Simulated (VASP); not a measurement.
# CdPd (Fm-3m) in VASP: a series of runs

CdPd is run at these levels: r2SCAN; tasks: relaxation of cell and atoms.

Everything below comes from runs of VASP 6.6.1. Logs are shortened: lines on timing, memory, paths and dates and some standing lists are left out, and cuts for length are marked.

### Step 1. The cell of the first run

The structure is cubic, space group Fm-3m (No. 225). Conventional cell: a = 5.379 Å, b = 5.379 Å, c = 5.379 Å, α = 90.00°, β = 90.00°, γ = 90.00°. Cd (site symmetry m-3m) has 6 Pd at 2.69 Å within 3.5 Å. Pd (site symmetry m-3m) has 6 Cd at 2.69 Å within 3.5 Å.

### Step 2. Relaxation of cell and atoms, r2SCAN

Contents of POSCAR:

```
CdPd
1.0
    0.0000000000      2.6895186786      2.6895186786
    2.6895186786      0.0000000000      2.6895186786
    2.6895186786      2.6895186786      0.0000000000
Cd Pd
1 1
Direct
    0.0000000000      0.0000000000      0.0000000000
    0.5000000000      0.5000000000      0.5000000000
```

Contents of INCAR.step1:

```
SYSTEM = CdPd
PREC     = Accurate       ! precision mode
ENCUT    = 600            ! plane-wave cutoff, eV
ISMEAR   = 1              ! smearing method
SIGMA    = 0.1            ! smearing width, eV
LREAL    = .False.        ! projectors in reciprocal space
LASPH    = .True.         ! aspherical terms in the spheres
NELM     = 100            ! most SCF steps
GGA      = PE             ! functional
ALGO     = Normal         ! electronic algorithm
EDIFF    = 1E-4           ! SCF threshold, eV
LWAVE    = .True.         ! write WAVECAR
LCHARG   = .False.        ! write CHGCAR
```

Contents of INCAR.step2:

```
SYSTEM = CdPd
PREC     = Accurate       ! precision mode
ENCUT    = 600            ! plane-wave cutoff, eV
EDIFF    = 1E-7           ! SCF threshold, eV
ISMEAR   = 1              ! smearing method
SIGMA    = 0.1            ! smearing width, eV
LREAL    = .False.        ! projectors in reciprocal space
LASPH    = .True.         ! aspherical terms in the spheres
NELM     = 100            ! most SCF steps
ALGO     = Normal         ! electronic algorithm
ISIF     = 3              ! what is computed and relaxed
LWAVE    = .False.        ! write WAVECAR
LCHARG   = .False.        ! write CHGCAR
METAGGA  = R2SCAN         ! meta-GGA
LMIXTAU  = .True.       
IBRION   = 2              ! ionic algorithm
NSW      = 80             ! ionic steps
EDIFFG   = -0.02          ! ionic threshold
ISTART   = 1
```

Contents of KPOINTS:

```
Automatic mesh
0
Gamma
  7 7 7
  0 0 0
```

Potentials or basis: VASP PAW PBE potentials, release 64 (Cd, Pd).

On the command line:

```
> cat potpaw_PBE.64/Cd/POTCAR potpaw_PBE.64/Pd/POTCAR > POTCAR
> cp INCAR.step1 INCAR
> mpirun -np 1 vasp_std > vasp.out
> cp INCAR.step2 INCAR
> mpirun -np 1 vasp_std > vasp.out
```

OUTCAR:

```text
SYSTEM = CdPd
   PREC = Accurate
   ENCUT = 600
   EDIFF = 1E-7
   ISMEAR = 1
   LREAL = .False.
   LASPH = .True.
   NELM = 100
   ISIF = 3
   METAGGA = R2SCAN
   IBRION = 2
   NSW = 80
   EDIFFG = -0.02
   ISTART = 1

 ion  position               nearest neighbor table
   1  0.000  0.000  0.000-   2 2.69   2 2.69   2 2.69   2 2.69   2 2.69   2 2.69
   2  0.500  0.500  0.500-   1 2.69   1 2.69   1 2.69   1 2.69   1 2.69   1 2.69

  LATTYP: Found a face centered cubic cell.
 ALAT       =     5.3790373572

  Lattice vectors:

 A1 = (   0.0000000000,   2.6895186786,   2.6895186786)
 A2 = (   2.6895186786,   0.0000000000,   2.6895186786)
 A3 = (   2.6895186786,   2.6895186786,   0.0000000000)

Analysis of symmetry for initial positions (statically):
=====================================================================
 Subroutine PRICEL returns:
 Original cell was already a primitive cell.

 Routine SETGRP: Setting up the symmetry group for a
 face centered cubic supercell.

 Subroutine GETGRP returns: Found 48 space group operations
 (whereof 48 operations were pure point group operations)
 out of a pool of 48 trial point group operations.

The static configuration has the point symmetry O_h .

Analysis of symmetry for dynamics (positions and initial velocities):
=====================================================================
 Subroutine PRICEL returns:
 Original cell was already a primitive cell.

 Routine SETGRP: Setting up the symmetry group for a
 face centered cubic supercell.

 Subroutine GETGRP returns: Found 48 space group operations
 (whereof 48 operations were pure point group operations)
 out of a pool of 48 trial point group operations.

The dynamic configuration has the point symmetry O_h .

 Subroutine INISYM returns: Found 48 space group operations
 (whereof 48 operations are pure point group operations),
 and found     1 'primitive' translations

----------------------------------------------------------------------------------------

                                     Primitive cell

  volume of cell :      38.9093

  direct lattice vectors                    reciprocal lattice vectors
     0.000000000  2.689518679  2.689518679    -0.185906870  0.185906870  0.185906870
     2.689518679  0.000000000  2.689518679     0.185906870 -0.185906870  0.185906870
     2.689518679  2.689518679  0.000000000     0.185906870  0.185906870 -0.185906870

  length of vectors
     3.803553792  3.803553792  3.803553792     0.322000145  0.322000145  0.322000145

  position of ions in fractional coordinates (direct lattice)
     0.000000000  0.000000000  0.000000000
     0.500000000  0.500000000  0.500000000

  ion indices of the primitive-cell ions
   primitive index   ion index
                 1           1
                 2           2

[... 87 lines left out ...]
  volume/ion in A,a.u.               =      19.45       131.29
  Fermi-wavevector in a.u.,A,eV,Ry     =   1.353727  2.558174 24.933729  1.832577
  Thomas-Fermi vector in A             =   2.480958
   LORBIT       =      0    0 simple, 1 ext, 2 COOP (PROOUT), +10 PAW based schemes
   METAGGA = R2SCAN    functional components
   LHFCALC =     F    Hartree Fock is set to
   AEXX    =    0.0000 exact exchange contribution
   IVDW    =     0    specifies the selected vdW correction
   LEPSILON=     F    determine dielectric tensor
   LRPA    =     F    only Hartree local field effects (RPA)
 conjugate gradient relaxation of ions
 non-spin polarized calculation
 Methfessel and Paxton  Order N= 1 SIGMA  =   0.10
  energy-cutoff  :      600.00
  volume of cell :       38.91
 maximum number of plane-waves:      1313
   NGX = 15   NGY = 15   NGZ = 15

--------------------------------------- Ionic step        1  -------------------------------------------

 number of electron      21.9999992 magnetization

 Free energy of the ion-electron system (eV)
  ---------------------------------------------------
  ext. energy  EPLUGINS =         0.00000000
  ---------------------------------------------------
  free energy    TOTEN  =       -43.25995083 eV

  energy without entropy =      -43.26094122  energy(sigma->0) =      -43.26028096

------------------------ aborting loop because EDIFF is reached ----------------------------------------

  FORCE on cell =-STRESS in cart. coord.  units (eV):
  Direction    XX          YY          ZZ          XY          YZ          ZX
  --------------------------------------------------------------------------------------
  -------------------------------------------------------------------------------------
  Total        0.2162682      0.2162682      0.2162682     -0.0000000     -0.0000000      0.0000000
  in kB        8.9053193      8.9053193      8.9053193     -0.0000000     -0.0000000      0.0000000
  external PRESSURE =       8.9053193 kB  Pullay stress =       0.0000000 kB
[... 23 lines left out ...]
--------------------------------------- Ionic step        2  -------------------------------------------

 number of electron      21.9999996 magnetization

 E-fermi :   4.3030     XC(G=0): -12.0409

 val. band max:        4.2312478934   @ k =  -0.4286   0.1429   0.0000
 cond. band min:       4.5111829351   @ k =   0.4286   0.0000   0.0000
 fundamental gap:      0.2799350416
 Fermi energy:         4.3029746797

 k-point     1 :       0.0000    0.0000    0.0000
  band No.  band energies     occupation
      1      -4.6303      2.00000
      2      -4.6303      2.00000
      3      -4.3896      2.00000
      4      -4.3896      2.00000
      5      -4.3896      2.00000
      6      -2.9855      2.00000
      7       2.2891      2.00000
      8       2.2891      2.00000
      9       2.2891      2.00000
     10       2.8659      2.00000
     11       2.8659      2.00000
     12      12.7785      0.00000
     13      12.7785      0.00000
     14      12.7785      0.00000
[... 376 lines left out ...]
--------------------------------------- Ionic step        3  -------------------------------------------

 number of electron      21.9999994 magnetization

 Free energy of the ion-electron system (eV)
  ---------------------------------------------------
  ext. energy  EPLUGINS =         0.00000000
  ---------------------------------------------------
  free energy    TOTEN  =       -43.26088656 eV

  energy without entropy =      -43.26189735  energy(sigma->0) =      -43.26122349

 E-fermi :   4.3707     XC(G=0): -12.0840

 val. band max:        4.2987171790   @ k =  -0.4286   0.1429   0.0000
 cond. band min:       4.5806783347   @ k =   0.4286   0.0000   0.0000
 fundamental gap:      0.2819611557
 Fermi energy:         4.3706681911

 k-point     1 :       0.0000    0.0000    0.0000
  band No.  band energies     occupation
      1      -4.5856      2.00000
      2      -4.5856      2.00000
      3      -4.3401      2.00000
      4      -4.3401      2.00000
      5      -4.3401      2.00000
      6      -2.9644      2.00000
      7       2.3427      2.00000
      8       2.3427      2.00000
      9       2.3427      2.00000
     10       2.9307      2.00000
     11       2.9307      2.00000
     12      12.8876      0.00000
     13      12.8876      0.00000
     14      12.8876      0.00000
[... 370 lines left out ...]
  FREE ENERGIE OF THE ION-ELECTRON SYSTEM (eV)
  ---------------------------------------------------
  free  energy   TOTEN  =       -43.2608865595 eV

  energy  without entropy=      -43.2618973470  energy(sigma->0) =      -43.26122349

 reached required accuracy - stopping structural energy minimisation
```

Wall time 1.8 min (1 thread of AMD EPYC 9R45 (Zen 5), shared host); peak memory 0.15 GiB.

What came out:

```
Free energy                           : -43.2609 eV
Relaxed volume                        : 19.63 Å³/atom
Relaxed cell                          : a = 3.815 Å, b = 3.815 Å, c = 3.815 Å, α = 60.00°, β = 60.00°, γ = 60.00°
Space group after relaxing (to 0.1 Å) : Fm-3m (No. 225)
Energy gained by relaxing             : 0.5 meV/atom
Ionic steps                           : 3
Pressure after relaxing               : 0.0 GPa
Band gap on the k mesh                : zero (bands 11 and 12 overlap by 0.58 eV)
```

Step by step:
| step | energy change (eV) | largest force (eV/Å) | pressure (GPa) | volume (Å³) |
| --- | --- | --- | --- | --- |
| 1 | 0.0000 | 0.0000 | 0.89 | 38.91 |
| 2 | -0.0004 | 0.0000 | -0.65 | 39.52 |
| 3 | -0.0009 | 0.0000 | 0.00 | 39.25 |

Final structure:
```yaml
crystal:
  lattice:
    - [0.00000, 2.69737, 2.69737]
    - [2.69737, 0.00000, 2.69737]
    - [2.69737, 2.69737, 0.00000]
  atoms:
    - { symbol: Cd, position: [0.00000, 0.00000, 0.00000] }
    - { symbol: Pd, position: [0.50000, 0.50000, 0.50000] }
```

Levels at points of the mesh, in eV from the Fermi level:
```
           k point  band 9  band 10  band 11  band 12  band 13  band 14
(0.00, 0.00, 0.00)   -2.03    -1.44    -1.44     8.52     8.52     8.52
```

Caveat: the PAW data sets were made with another functional, which shifts forces and pressure a little.

### Step 3. Relaxation of cell and atoms, r2SCAN

This run uses another cell than the first one, of 16.68 Å³/atom.

Contents of POSCAR:

```
CdPd
1.0
    0.0000000000      2.5550000000      2.5550000000
    2.5550000000      0.0000000000      2.5550000000
    2.5550000000      2.5550000000      0.0000000000
Cd Pd
1 1
Direct
    0.0000000000      0.0000000000      0.0000000000
    0.5000000000      0.5000000000      0.5000000000
```

Contents of INCAR.step1:

```
SYSTEM = CdPd
PREC = Accurate
ENCUT = 600
ISMEAR = 1
SIGMA = 0.1
LREAL = .FALSE.
LASPH = .TRUE.
NELM = 80
GGA = PE
ALGO = Normal
EDIFF = 1E-4
LWAVE = .TRUE.
LCHARG = .FALSE.
```

Contents of INCAR.step2:

```
SYSTEM = CdPd
PREC = Accurate
ENCUT = 600
EDIFF = 1E-6
ISMEAR = 1
SIGMA = 0.1
LREAL = .FALSE.
LASPH = .TRUE.
NELM = 80
ALGO = Normal
ISIF = 3
LWAVE = .FALSE.
LCHARG = .FALSE.
METAGGA = R2SCAN
LMIXTAU = .TRUE.
IBRION = 2
NSW = 80
EDIFFG = -0.02
ISTART = 1
```

Contents of KPOINTS:

```
Automatic mesh
0
G
  8 8 8
  0 0 0
```

Potentials or basis: VASP PAW PBE potentials, release 64 (Cd, Pd).

On the command line:

```
> cat potpaw_PBE.64/Cd/POTCAR potpaw_PBE.64/Pd/POTCAR > POTCAR
> cp INCAR.step1 INCAR
> mpirun -np 1 vasp_std > vasp.out
> cp INCAR.step2 INCAR
> mpirun -np 1 vasp_std > vasp.out
```

OUTCAR:

```text
SYSTEM = CdPd
   PREC = Accurate
   ENCUT = 600
   EDIFF = 1E-6
   ISMEAR = 1
   LREAL = .FALSE.
   LASPH = .TRUE.
   NELM = 80
   ISIF = 3
   METAGGA = R2SCAN
   IBRION = 2
   NSW = 80
   EDIFFG = -0.02
   ISTART = 1

 ion  position               nearest neighbor table
   1  0.000  0.000  0.000-   2 2.56   2 2.56   2 2.56   2 2.56   2 2.56   2 2.56
   2  0.500  0.500  0.500-   1 2.56   1 2.56   1 2.56   1 2.56   1 2.56   1 2.56

  LATTYP: Found a face centered cubic cell.
 ALAT       =     5.1100000000

  Lattice vectors:

 A1 = (   0.0000000000,   2.5550000000,   2.5550000000)
 A2 = (   2.5550000000,   0.0000000000,   2.5550000000)
 A3 = (   2.5550000000,   2.5550000000,   0.0000000000)

Analysis of symmetry for initial positions (statically):
=====================================================================
 Subroutine PRICEL returns:
 Original cell was already a primitive cell.

 Routine SETGRP: Setting up the symmetry group for a
 face centered cubic supercell.

 Subroutine GETGRP returns: Found 48 space group operations
 (whereof 48 operations were pure point group operations)
 out of a pool of 48 trial point group operations.

The static configuration has the point symmetry O_h .

Analysis of symmetry for dynamics (positions and initial velocities):
=====================================================================
 Subroutine PRICEL returns:
 Original cell was already a primitive cell.

 Routine SETGRP: Setting up the symmetry group for a
 face centered cubic supercell.

 Subroutine GETGRP returns: Found 48 space group operations
 (whereof 48 operations were pure point group operations)
 out of a pool of 48 trial point group operations.

The dynamic configuration has the point symmetry O_h .

 Subroutine INISYM returns: Found 48 space group operations
 (whereof 48 operations are pure point group operations),
 and found     1 'primitive' translations

----------------------------------------------------------------------------------------

                                     Primitive cell

  volume of cell :      33.3582

  direct lattice vectors                    reciprocal lattice vectors
     0.000000000  2.555000000  2.555000000    -0.195694716  0.195694716  0.195694716
     2.555000000  0.000000000  2.555000000     0.195694716 -0.195694716  0.195694716
     2.555000000  2.555000000  0.000000000     0.195694716  0.195694716 -0.195694716

  length of vectors
[... 105 lines left out ...]
  Thomas-Fermi vector in A             =   2.545431
   LORBIT       =      0    0 simple, 1 ext, 2 COOP (PROOUT), +10 PAW based schemes
   METAGGA = R2SCAN    functional components
   LHFCALC =     F    Hartree Fock is set to
   AEXX    =    0.0000 exact exchange contribution
   IVDW    =     0    specifies the selected vdW correction
   LEPSILON=     F    determine dielectric tensor
   LRPA    =     F    only Hartree local field effects (RPA)
 conjugate gradient relaxation of ions
 non-spin polarized calculation
 Methfessel and Paxton  Order N= 1 SIGMA  =   0.10
  energy-cutoff  :      600.00
  volume of cell :       33.36
 maximum number of plane-waves:      1139
 NGX is ok and might be reduce to    30
   NGX = 15   NGY = 15   NGZ = 15

--------------------------------------- Ionic step        1  -------------------------------------------

 number of electron      21.9999996 magnetization

 Free energy of the ion-electron system (eV)
  ---------------------------------------------------
  ext. energy  EPLUGINS =         0.00000000
  ---------------------------------------------------
  free energy    TOTEN  =       -42.86317492 eV

  energy without entropy =      -42.86095211  energy(sigma->0) =      -42.86243398

 E-fermi :   6.1136     XC(G=0): -13.1493

 val. band max:        6.0427566364   @ k =  -0.3750   0.3750   0.1250
 cond. band min:       6.1237926332   @ k =  -0.3750   0.2500   0.1250
 fundamental gap:      0.0810359969
 Fermi energy:         6.1135870929

 k-point     1 :       0.0000    0.0000    0.0000
  band No.  band energies     occupation
      1      -3.5022      2.00000
      2      -3.5022      2.00000
      3      -3.1273      2.00000
      4      -3.1273      2.00000
      5      -3.1273      2.00000
      6      -2.3831      2.00000
      7       3.7617      2.00000
      8       3.7617      2.00000
      9       3.7617      2.00000
     10       4.6699      2.00000
     11       4.6699      2.00000
     12      15.7400      0.00000
     13      15.7400      0.00000
     14      15.7400      0.00000
[... 522 lines left out ...]
--------------------------------------- Ionic step        4  -------------------------------------------

 number of electron      21.9999995 magnetization

 Free energy of the ion-electron system (eV)
  ---------------------------------------------------
  ext. energy  EPLUGINS =         0.00000000
  ---------------------------------------------------
  free energy    TOTEN  =       -43.24625642 eV

  energy without entropy =      -43.24122015  energy(sigma->0) =      -43.24457766

 E-fermi :   4.3484     XC(G=0): -12.0594

 val. band max:        4.3312394070   @ k =  -0.3750   0.3750   0.1250
 cond. band min:       4.8904978961   @ k =  -0.3750   0.3750   0.0000
 fundamental gap:      0.5592584891
 Fermi energy:         4.3484466455

 k-point     1 :       0.0000    0.0000    0.0000
  band No.  band energies     occupation
      1      -4.6085      2.00000
      2      -4.6085      2.00000
      3      -4.3653      2.00000
      4      -4.3653      2.00000
      5      -4.3653      2.00000
      6      -2.9737      2.00000
      7       2.3115      2.00000
      8       2.3115      2.00000
      9       2.3115      2.00000
     10       2.8944      2.00000
     11       2.8944      2.00000
     12      12.8272      0.00000
     13      12.8272      0.00000
     14      12.8272      0.00000
[... 444 lines left out ...]
  FREE ENERGIE OF THE ION-ELECTRON SYSTEM (eV)
  ---------------------------------------------------
  free  energy   TOTEN  =       -43.2462564155 eV

  energy  without entropy=      -43.2412201515  energy(sigma->0) =      -43.24457766

 reached required accuracy - stopping structural energy minimisation
```

OSZICAR.step1:

```text
N       E                     dE             d eps       ncg     rms          rms(c)
DAV:   1     0.160303446712E+03    0.16030E+03   -0.13731E+04   894   0.169E+03
DAV:   2    -0.280365210705E+01   -0.16311E+03   -0.15724E+03   891   0.363E+02
DAV:   3    -0.575720737343E+01   -0.29536E+01   -0.29481E+01  1066   0.592E+01
DAV:   4    -0.576762321588E+01   -0.10416E-01   -0.10415E-01   961   0.290E+00
DAV:   5    -0.576775567479E+01   -0.13246E-03   -0.13246E-03  1108   0.372E-01    0.930E+00
DAV:   6    -0.560672485495E+01    0.16103E+00   -0.33622E-01   996   0.103E+01    0.658E+00
DAV:   7    -0.558281841254E+01    0.23906E-01   -0.79258E-02   940   0.297E+00    0.213E+00
DAV:   8    -0.557919241487E+01    0.36260E-02   -0.13809E-02   933   0.129E+00    0.533E-01
DAV:   9    -0.557886993679E+01    0.32248E-03   -0.17827E-03   912   0.680E-01    0.615E-02
DAV:  10    -0.557888630212E+01   -0.16365E-04   -0.34895E-05   470   0.614E-02
   1 F= -.55788863E+01 E0= -.55782846E+01  d E =-.180501E-02
```

Wall time 3.2 min (1 thread of AMD EPYC 9R45 (Zen 5), shared host); peak memory 0.17 GiB.

What came out:

| Item | Value |
| --- | --- |
| Free energy | -43.2463 eV |
| Relaxed volume | 19.70 Å³/atom |
| Relaxed cell | a = 3.819 Å, b = 3.819 Å, c = 3.819 Å, α = 60.00°, β = 60.00°, γ = 60.00° |
| Space group after relaxing (to 0.1 Å) | Fm-3m (No. 225) |
| Energy gained by relaxing | 191.5 meV/atom |
| Ionic steps | 4 |
| Pressure after relaxing | -0.1 GPa |
| Band gap on the k mesh | zero (bands 11 and 12 overlap by 1.75 eV) |

The path:
| step | energy change (eV) | largest force (eV/Å) | pressure (GPa) | volume (Å³) |
| --- | --- | --- | --- | --- |
| 1 | 0.0000 | 0.0000 | 24.58 | 33.36 |
| 2 | -0.0631 | 0.0000 | -10.67 | 47.30 |
| 3 | -0.3828 | 0.0000 | -0.46 | 39.53 |
| 4 | -0.3831 | 0.0000 | -0.14 | 39.39 |

Final structure:
```xyz
2
Lattice="0.0000 2.7006 2.7006 2.7006 0.0000 2.7006 2.7006 2.7006 0.0000" Properties=species:S:1:pos:R:3 pbc="T T T"
Cd    0.0000    0.0000    0.0000
Pd    2.7006    2.7006    2.7006
```

Caveat: the volume moved by over 15 % at a fixed basis, so the end points are rough; the PAW data sets were made with another functional, which shifts forces and pressure a little.

The gap in the log of VASP goes by the Fermi energy; the results here count the filled bands.